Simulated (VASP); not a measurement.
# GaN in VASP: how settings move the PBE single point, part 2 of 2

The system is GaN, a lower-symmetry cell derived from the rocksalt prototype, a generated structure that needn't be the ground state.

VASP 6.6.1, plane waves, PAW; reference level PBE. The steps go on from the part before.

### Step 6. Altered input 4

INCAR reads:

```
ENCUT = 520.000000
SIGMA = 0.020000
EDIFF = 1.00e-07
GGA = PE
PREC = Accurate
IBRION = -1
ISIF = 2
NBANDS = 16
NSW = 0
LASPH = .TRUE.
LCHARG = .FALSE.
LWAVE = .FALSE.
LREAL = .FALSE.
NELM = 64
ISMEER = 0
```

KPOINTS reads:

```
KPOINTS created by Atomic Simulation Environment
0
Gamma
10 10 10
0 0 0
```

POSCAR reads:

```
Ga N
 1.0000000000000000
     0.0000000000000000    2.0357714583000002    2.1085152339000000
     2.0357714583000002    0.0000000000000000    2.1085152339000000
     2.0357714583000002    2.0357714583000002    0.0000000000000000
 Ga  N
   1   1
Cartesian
  0.0000000000000000  0.0000000000000000  0.0000000000000000
  2.0357714583000002  2.0357714583000002  2.1085152339000000
```

Launch:

```sh
$ mpirun -np 1 vasp_std
```

Printed to the terminal (iteration lines stand in OSZICAR):

```text
POSCAR found type information on POSCAR GaN
 POSCAR found :  2 types and       2 ions
 LDA part: xc-table for (Slater+PW92), standard interpolation
 POSCAR, INCAR and KPOINTS ok, starting setup
 FFT: planning ... GRIDC
 FFT: planning ... GRID_SOFT
 FFT: planning ... GRID
 WAVECAR not read
 entering main loop
```

OSZICAR:

```text
N       E                     dE             d eps       ncg     rms          rms(c)
DAV:   1     0.711812730689E+02    0.71181E+02   -0.93167E+03  3896   0.217E+03
DAV:   2    -0.892821560087E+01   -0.80109E+02   -0.74866E+02  3720   0.319E+02
DAV:   3    -0.129208559285E+02   -0.39926E+01   -0.39803E+01  3880   0.618E+01
DAV:   4    -0.129521815045E+02   -0.31326E-01   -0.31329E-01  4128   0.570E+00
DAV:   5    -0.129525306369E+02   -0.34913E-03   -0.34913E-03  3936   0.544E-01    0.762E+00
DAV:   6    -0.110452867897E+02    0.19072E+01   -0.42087E+00  4744   0.428E+01    0.242E+00
DAV:   7    -0.110368143541E+02    0.84724E-02   -0.27332E-01  3952   0.527E+00    0.161E+00
DAV:   8    -0.110239981770E+02    0.12816E-01   -0.25931E-02  3888   0.247E+00    0.443E-01
DAV:   9    -0.110223303295E+02    0.16678E-02   -0.65846E-03  4144   0.229E+00    0.104E-01
DAV:  10    -0.110222836000E+02    0.46729E-04   -0.48057E-04  3944   0.289E-01    0.135E-02
DAV:  11    -0.110222878191E+02   -0.42191E-05   -0.32835E-05  3856   0.622E-02    0.135E-02
DAV:  12    -0.110222899768E+02   -0.21577E-05   -0.17365E-06  4088   0.290E-02    0.176E-03
DAV:  13    -0.110222899772E+02   -0.40973E-09   -0.30268E-07  3776   0.518E-03
   1 F= -.11022290E+02 E0= -.11022292E+02  d E =0.480877E-05
```

From OUTCAR:

```text
k-points           NKPTS =    102   k-points in BZ     NKDIM =    102   number of bands    NBANDS=     16

   NELECT =      18.0000    total number of electrons

   dimension x,y,z NGX =    24 NGY =   24 NGZ =   24
   dimension x,y,z NGXF=    48 NGYF=   48 NGZF=   48

  energy-cutoff  :      520.00
  volume of cell :       17.48
      direct lattice vectors                 reciprocal lattice vectors
     0.000000000  2.035771458  2.108515234    -0.245607137  0.245607137  0.237133691
     2.035771458  0.000000000  2.108515234     0.245607137 -0.245607137  0.237133691
     2.035771458  2.035771458  0.000000000     0.245607137  0.245607137 -0.237133691

 k-points in reciprocal lattice and weights: KPOINTS created by Atomic Simulation Env
   0.00000000  0.00000000  0.00000000       0.001
   0.10000000 -0.00000000  0.00000000       0.008
   0.20000000 -0.00000000  0.00000000       0.008
   0.30000000  0.00000000  0.00000000       0.008
   0.40000000 -0.00000000  0.00000000       0.008
   0.50000000  0.00000000  0.00000000       0.004
   0.10000000  0.10000000  0.00000000       0.002
   0.20000000  0.10000000  0.00000000       0.008
[... 94 more k-points ...]

 E-fermi :   8.9816

 k-point     1 :       0.0000    0.0000    0.0000
  band No.  band energies     occupation
      1      -9.2190      2.00000
      2      -5.0930      2.00000
      3      -5.0655      2.00000
      4      -5.0655      2.00000
      5      -4.9859      2.00000
      6      -4.9320      2.00000
      7       8.1855      2.00000
      8       8.1855      2.00000
      9       8.4920      2.00000
     10      12.0643      0.00000
     11      23.9113      0.00000
     12      24.1930      0.00000
     13      24.1930      0.00000
     14      24.8468      0.00000
     15      25.2739      0.00000
     16      26.4092      0.00000

 k-point     2 :       0.1000   -0.0000    0.0000
  band No.  band energies     occupation
      1      -9.0085      2.00000
      2      -5.0918      2.00000
      3      -5.0688      2.00000
      4      -5.0533      2.00000
      5      -4.9965      2.00000
      6      -4.9539      2.00000
      7       7.1519      2.00000
      8       8.2351      2.00000
      9       8.4219      2.00000
     10      12.9336      0.00000
     11      21.5725      0.00000
     12      23.1335      0.00000
     13      23.8118      0.00000
     14      25.0906      0.00000
     15      25.9199      0.00000
     16      25.9458      0.00000

 k-point     3 :       0.2000   -0.0000    0.0000
  band No.  band energies     occupation
      1      -8.3967      2.00000
      2      -5.1190      2.00000
      3      -5.1137      2.00000
      4      -5.0805      2.00000
      5      -4.9582      2.00000
      6      -4.9511      2.00000
      7       5.0686      2.00000
      8       8.3754      2.00000
      9       8.4509      2.00000
     10      14.1405      0.00000
     11      19.5275      0.00000
     12      21.3410      0.00000
     13      22.1605      0.00000
     14      25.1952      0.00000
     15      26.6488      0.00000
     16      26.6861      0.00000

[... the tables of k-points 4 to 102 left out ...]

  Total        3.6711427      3.6711427      2.4944145      0.0000000      0.0000000      0.0000000
  in kB      336.5480443    336.5480443    228.6727526      0.0000000      0.0000000      0.0000000
  external PRESSURE =     300.5896138 kB  Pullay stress =       0.0000000 kB

 POSITION                                       TOTAL-FORCE (eV/Angst)
 -----------------------------------------------------------------------------------
      0.00000      0.00000      0.00000        -0.000000      0.000000     -0.000000
      2.03577      2.03577      2.10852         0.000000     -0.000000      0.000000
 -----------------------------------------------------------------------------------
    total drift:                                0.000000     -0.000000     -0.000000

  FREE ENERGIE OF THE ION-ELECTRON SYSTEM (eV)
  ---------------------------------------------------
  free  energy   TOTEN  =       -11.0222899772 eV

  energy  without entropy=      -11.0222947860  energy(sigma->0) =      -11.02229158
```

It took 10 s on 1 MPI rank of Intel Xeon 6975P-C, shared host; peak memory 0.16 GiB.

Changed: ISMEER = 0. VASP runs to the end. Against the reference the energy moves by less than 0.1 meV/atom.

A tag in INCAR is misspelt. VASP passes over tags that it doesn't know, so the default applies in silence. Here it did no harm.

Remedy: spell the tag correctly and check its value in OUTCAR.

### Step 7. Comparison

What follows sums up all 2 parts.

| run | changed | ending | energy change (meV/atom) | pressure (GPa) | gap on the mesh (eV; negative: overlap) | electronic steps | time | usable |
| --- | --- | --- | --- | --- | --- | --- | --- | --- |
| ref. | – | converged | 0 | 30.1 | 0.91 | 13 | 11 s | yes |
| 1 | LASPH = .FALSE., NELMDL = -12 | converged | 0.3 | 30.1 | 0.91 | 20 | 13 s | yes |
| 2 | IMIX = 1, AMIX = 0.4, EDIFF = 1e-08, ISYM = 3, NELM = 80 | crashed | – | – | – | 5 | 3.9 s | no |
| 3 | NBANDS = 49 | converged | 0.0 | 30.0 | 0.91 | 12 | 28 s | yes |
| 4 | ISMEER = 0 | converged | 0.0 | 30.1 | 0.91 | 13 | 10 s | yes |

**Reading.** Of 4 altered inputs, 1 gave no result, 3 gave usable results. Among the usable ones with comparable energies, «LASPH = .FALSE., NELMDL = -12» moves the energy most, by 0.3 meV/atom.
